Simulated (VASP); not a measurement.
SiC (zinc blende): the LDA highest Γ mode (no LO-TO splitting) against the volume, with the cell scaled uniformly; LDA's own equilibrium is at 10.159 Å³/atom. VASP (PAW), 520 eV cut-off, 12×12×12 Γ-centred mesh, Gaussian smearing of 0.010 eV, potentials Si C.  These are the first row's settings; the mesh is finer where the gap is small. Fit ln ω as a straight line in ln V.

```json
[
 {"V (Å³/atom)": "9.245", "ln(ω/cm⁻¹)": "6.7861"},
 {"V (Å³/atom)": "9.549", "ln(ω/cm⁻¹)": "6.7496"},
 {"V (Å³/atom)": "9.854", "ln(ω/cm⁻¹)": "6.7142"},
 {"V (Å³/atom)": "10.159", "ln(ω/cm⁻¹)": "6.6797"},
 {"V (Å³/atom)": "10.464", "ln(ω/cm⁻¹)": "6.6464"},
 {"V (Å³/atom)": "10.768", "ln(ω/cm⁻¹)": "6.6139"}
]
```

**Question.** Fit the rows as the text says and predict the value at 8.94.

**Answer.** The slope is -1.13, a mode Grüneisen parameter of 1.13. The line misses the rows by up to 0.0001 and gives 6.8240 at 8.94. The run gave 6.8236, -0.0004 from the line.

Left out are failed runs and those whose mesh is unfit for this quantity.

The compound is SiC in the zinc blende structure.
